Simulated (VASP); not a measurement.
Output of a VASP run:

File OUTCAR:
```
 ion  position               nearest neighbor table
   1  0.000  0.000  0.000-   3 1.98   6 1.98   5 2.02   4 2.02   4 2.02   5 2.02
   2  0.500  0.500  0.500-   4 1.98   5 1.98   3 2.02   6 2.02   3 2.02   6 2.02
   3  0.308  0.308  0.000-   1 1.98   2 2.02   2 2.02
   4  0.808  0.192  0.500-   2 1.98   1 2.02   1 2.02
   5  0.192  0.808  0.500-   2 1.98   1 2.02   1 2.02
   6  0.692  0.692  0.000-   1 1.98   2 2.02   2 2.02
  LATTYP: Found a simple tetragonal cell.
 ALAT       =     4.5428955240
 C/A-ratio  =     0.7014887812
 Subroutine PRICEL returns:
 Original cell was already a primitive cell.
 Subroutine GETGRP returns: Found 16 space group operations
The static configuration has the point symmetry D_2h.
 The point group associated with its full space group is D_4h.
The dynamic configuration has the point symmetry D_2h.
 Subroutine INISYM returns: Found 16 space group operations
 Subroutine IBZKPT returns following result:
 Found    105 irreducible k-points:

 Following reciprocal coordinates:
            Coordinates               Weight
  0.000000  0.000000  0.000000      1.000000
  0.111111  0.000000  0.000000      4.000000
  0.222222  0.000000  0.000000      4.000000
  0.333333  0.000000  0.000000      4.000000
  0.444444  0.000000  0.000000      4.000000
  0.111111  0.111111  0.000000      4.000000
  0.222222  0.111111  0.000000      8.000000
  0.333333  0.111111  0.000000      8.000000
  0.444444  0.111111  0.000000      8.000000
  0.222222  0.222222  0.000000      4.000000
  0.333333  0.222222  0.000000      8.000000
  0.444444  0.222222  0.000000      8.000000
  0.333333  0.333333  0.000000      4.000000
  0.444444  0.333333  0.000000      8.000000
  0.444444  0.444444  0.000000      4.000000
  0.000000  0.000000  0.076923      2.000000
  0.111111  0.000000  0.076923      8.000000
  0.222222  0.000000  0.076923      8.000000
  0.333333  0.000000  0.076923      8.000000
  0.444444  0.000000  0.076923      8.000000
  0.111111  0.111111  0.076923      8.000000
  0.222222  0.111111  0.076923     16.000000
  0.333333  0.111111  0.076923     16.000000
  0.444444  0.111111  0.076923     16.000000
  0.222222  0.222222  0.076923      8.000000
  0.333333  0.222222  0.076923     16.000000
  0.444444  0.222222  0.076923     16.000000
  0.333333  0.333333  0.076923      8.000000
  0.444444  0.333333  0.076923     16.000000
  0.444444  0.444444  0.076923      8.000000
  0.000000  0.000000  0.153846      2.000000
  0.111111  0.000000  0.153846      8.000000
  0.222222  0.000000  0.153846      8.000000
  0.333333  0.000000  0.153846      8.000000
  0.444444  0.000000  0.153846      8.000000
  0.111111  0.111111  0.153846      8.000000
  0.222222  0.111111  0.153846     16.000000
  0.333333  0.111111  0.153846     16.000000
  0.444444  0.111111  0.153846     16.000000
  0.222222  0.222222  0.153846      8.000000
   k-points           NKPTS =    105   k-points in BZ     NKDIM =    105   number of bands    NBANDS=     25
   number of dos      NEDOS =    301   number of ions     NIONS =      6
   total plane-waves  NPLWV =  10368
   dimension x,y,z NGX =    24 NGY =   24 NGZ =   18
   dimension x,y,z NGXF=    48 NGYF=   48 NGZF=   36
   ions per type =               2   4
   PREC   = normal    normal or accurate (medium, high low for compatibility)
   ISTART =      0    job   : 0-new  1-cont  2-samecut
   ICHARG =      2    charge: 1-file 2-atom 10-const
   ISPIN  =      1    spin polarized calculation?
   LNONCOLLINEAR =      F non collinear calculations
   LSORBIT =      F    spin-orbit coupling
   INIWAV =      1    electr: 0-lowe 1-rand  2-diag
   ENCUT  =  450.0 eV  33.07 Ry    5.75 a.u.   7.86  7.86  5.51*2*pi/ulx,y,z
   NELM   =    100;   NELMIN=  4; NELMDL= -5     # of ELM steps
   EDIFF  = 0.1E-04   stopping-criterion for ELM
   LREAL  =      F    real-space projection
   NLSPLINE    = F    spline interpolate recip. space projectors
...
```

### OSZICAR
```
       N       E                     dE             d eps       ncg     rms          rms(c)
DAV:   1     0.435206052518E+03    0.43521E+03   -0.19885E+04  5258   0.148E+03
DAV:   2     0.492797314400E+01   -0.43028E+03   -0.42114E+03  5395   0.454E+02
DAV:   3    -0.482696439035E+02   -0.53198E+02   -0.52003E+02  7709   0.152E+02
DAV:   4    -0.502218124092E+02   -0.19522E+01   -0.19306E+01  6564   0.287E+01
DAV:   5    -0.502790127458E+02   -0.57200E-01   -0.57133E-01  6897   0.510E+00    0.472E+01
RMM:   6    -0.423891419492E+02    0.78899E+01   -0.43960E+01  5586   0.443E+01    0.273E+01
RMM:   7    -0.421590116835E+02    0.23013E+00   -0.43450E+00  5302   0.209E+01    0.109E+01
RMM:   8    -0.422537219348E+02   -0.94710E-01   -0.17312E+00  6045   0.656E+00    0.409E+00
RMM:   9    -0.422748474201E+02   -0.21125E-01   -0.29490E-01  5676   0.354E+00    0.838E-01
RMM:  10    -0.422772267313E+02   -0.23793E-02   -0.10619E-01  6144   0.174E+00    0.264E-01
RMM:  11    -0.422779744920E+02   -0.74776E-03   -0.14505E-02  5832   0.811E-01    0.215E-01
RMM:  12    -0.422783502490E+02   -0.37576E-03   -0.46411E-03  6817   0.330E-01    0.135E-01
RMM:  13    -0.422783903195E+02   -0.40070E-04   -0.67763E-04  6064   0.114E-01    0.384E-02
RMM:  14    -0.422784041203E+02   -0.13801E-04   -0.13161E-04  5140   0.581E-02    0.272E-02
RMM:  15    -0.422784006465E+02    0.34738E-05   -0.33551E-05  3406   0.335E-02
   1 F= -.42278401E+02 E0= -.42277902E+02  d E =-.422784E+02
       N       E                     dE             d eps       ncg     rms          rms(c)
DAV:   1    -0.422778551737E+02    0.54895E-03   -0.43158E-01  6740   0.502E+00    0.180E-01
RMM:   2    -0.422787471303E+02   -0.89196E-03   -0.91977E-03  5254   0.844E-01    0.218E-01
RMM:   3    -0.422788720327E+02   -0.12490E-03   -0.12225E-03  5406   0.303E-01    0.119E-01
RMM:   4    -0.422788686732E+02    0.33595E-05   -0.25733E-04  5387   0.131E-01    0.117E-01
RMM:   5    -0.422788627503E+02    0.59229E-05   -0.80306E-05  4849   0.735E-02
   2 F= -.42278863E+02 E0= -.42278475E+02  d E =-.462104E-03
       N       E                     dE             d eps       ncg     rms          rms(c)
DAV:   1    -0.422788890791E+02   -0.20406E-04   -0.38235E-02  5934   0.149E+00    0.453E-02
RMM:   2    -0.422789622306E+02   -0.73152E-04   -0.77227E-04  5205   0.248E-01    0.338E-02
RMM:   3    -0.422789703166E+02   -0.80860E-05   -0.97783E-05  4601   0.884E-02    0.137E-02
RMM:   4    -0.422789696674E+02    0.64924E-06   -0.19558E-05  3206   0.397E-02
   3 F= -.42278970E+02 E0= -.42278547E+02  d E =-.569021E-03
```

**OUTCAR**
```
------------------------ aborting loop because EDIFF is reached ----------------------------------------
  FORCE on cell =-STRESS in cart. coord.  units (eV):
  Direction    XX          YY          ZZ          XY          YZ          ZX
  --------------------------------------------------------------------------------------
  Total       -0.6496829     -0.6496829     -0.4125082      0.0000000      0.0000000      0.0000000
  in kB      -15.8267969    -15.8267969    -10.0490323      0.0000000      0.0000000      0.0000000
  external PRESSURE =     -13.9008754 kB  Pullay stress =       0.0000000 kB
  volume of cell :       65.77
      direct lattice vectors                 reciprocal lattice vectors
     4.542895524  0.000000000  0.000000000     0.220123926  0.000000000  0.000000000
     0.000000000  4.542895524  0.000000000     0.000000000  0.220123926  0.000000000
     0.000000000  0.000000000  3.186790244     0.000000000  0.000000000  0.313795363
  FREE ENERGIE OF THE ION-ELECTRON SYSTEM (eV)
  ---------------------------------------------------
  free  energy   TOTEN  =       -42.2789696674 eV

  energy  without entropy=      -42.2777019957  energy(sigma->0) =      -42.27854711

 reached required accuracy - stopping structural energy minimisation
```
(Selected blocks of OUTCAR.)

### POSCAR
```
IrO2
1
    4.5428955240     0.0000000000     0.0000000000
    0.0000000000     4.5428955240     0.0000000000
    0.0000000000     0.0000000000     3.1867902442
Ir O
2 4
Direct
  0.0000000000   0.0000000000   0.0000000000
  0.5000000000   0.5000000000   0.5000000000
  0.3080000000   0.3080000000   0.0000000000
  0.8080000000   0.1920000000   0.5000000000
  0.1920000000   0.8080000000   0.5000000000
  0.6920000000   0.6920000000   0.0000000000
```

**Question.** Reconstruct the remaining input files.

**Answer.** This is not unique; one that fits is the input of the run itself, PBE GGA, plane waves, VASP's PBE PAW potentials (set 64).

File KPOINTS:
```
Automatic mesh
0
Gamma
9 9 13
0 0 0
```

INCAR:
```
LREAL = .FALSE.
ISMEAR = 1   ! Methfessel-Paxton
ENCUT = 450
NELMIN = 4
EDIFFG = -0.03
EDIFF = 1E-5   ! SCF stop (eV)
NSW = 20
GGA = PE   ! PBE
PREC = Normal
SIGMA = 0.1   ! width (eV)
LWAVE = .FALSE.
LASPH = .TRUE.   ! aspherical one-centre terms
ISIF = 2
SYSTEM = IrO2
NELM = 100
ALGO = Fast   ! Davidson, then RMM-DIIS
IBRION = 2
LMAXMIX = 6   ! l cut-off of mixed one-centre charges
LCHARG = .FALSE.
```

POTCAR, in this order: Ir O (PBE.64 set). Program: vasp_std.

At this cut-off the stress carries a Pulay error, which pulls relaxed volumes low.

The compound is IrO2 in the rutile structure. This run relaxes the ions in a fixed cell. Symmetry was kept, so distortions that lower it aren't found.
